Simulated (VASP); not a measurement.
A cell of CoSi₂ (fluorite) near equilibrium:

```
CELL_PARAMETERS angstrom
      0.00000     2.67870     2.67870
      2.67870     0.00000     2.67870
      2.67870     2.67870     0.00000
ATOMIC_POSITIONS crystal
  Co 0.00000 0.00000 0.00000
  Si 0.25000 0.25000 0.25000
  Si 0.75000 0.75000 0.75000
```

All values below come from PBE GGA, VASP's PBE PAW potentials (set 64) (plane waves; VASP).

| run | ΔE (meV/atom) | σxx | σyy | σzz | largest shear component, with its sign (GPa) | largest force (eV/Å) |
|---|---|---|---|---|---|---|
| as it is | 0.0 | 0.05 | 0.05 | 0.05 | 0.00 | 0.000 |
| after one change | 1.2 | 0.11 | 0.09 | 0.11 | 0.00 | 0.295 |
Stress is in GPa, positive when the cell is compressed.

**Question.** What was changed between the two runs?
A) atom 2 (Si) moved by 0.025 Å along x
B) atom 1 (Co) moved by -0.025 Å along y
C) atom 1 (Co) moved by 0.075 Å along x
D) biaxial strain of -1.0 % in the xz plane

**Answer.** B, atom 1 (Co) moved by -0.025 Å along y

The compound is CoSi2 in the fluorite structure. The run is not spin-polarised, so no magnetic state was tried. The electron count is odd and the run is not spin-polarised, which forces a metal.
